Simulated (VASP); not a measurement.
OSZICAR of a VASP run on Rh:

OSZICAR:
```
       N       E                     dE             d eps       ncg     rms          rms(c)
DAV:   1    -0.818948824749E+02   -0.81895E+02   -0.12870E-03  4084   0.270E-01    0.223E-01
DAV:   2    -0.819028616106E+02   -0.79791E-02   -0.28363E-02  4260   0.122E+00    0.925E-01
DAV:   3    -0.818948824008E+02    0.79792E-02   -0.20413E-02  4260   0.910E-01    0.262E-01
DAV:   4    -0.818943362187E+02    0.54618E-03   -0.15899E-03  4148   0.256E-01    0.240E-02
DAV:   5    -0.818943493595E+02   -0.13141E-04   -0.87470E-05  4056   0.511E-02    0.176E-02
DAV:   6    -0.818943477935E+02    0.15659E-05   -0.93813E-06  3652   0.222E-02    0.636E-03
DAV:   7    -0.818943477196E+02    0.73931E-07   -0.11377E-06  2164   0.813E-03
   1 F= -.81894348E+02 E0= -.81893692E+02  d E =-.196615E-02
```

Problem. Which electronic solver shows in the log?

Solution. It is blocked Davidson (ALGO = Normal, or the opening steps of other solvers). The INCAR had ALGO = Normal.

Problem. Can the final energy be trusted as converged?

Solution. The run converged. It stopped with EDIFF = 1E-6, NELM = 100 (PBE GGA, plane waves, VASP's PBE PAW potentials (set 64)). This holds for the electronic loop at fixed ions: it is a single-point run, and forces of up to 0.09 eV/Å remain, so the energy is not that of a fully relaxed slab.

The cell is a thin slab with vacuum, built from Rh (fcc): (211) face.
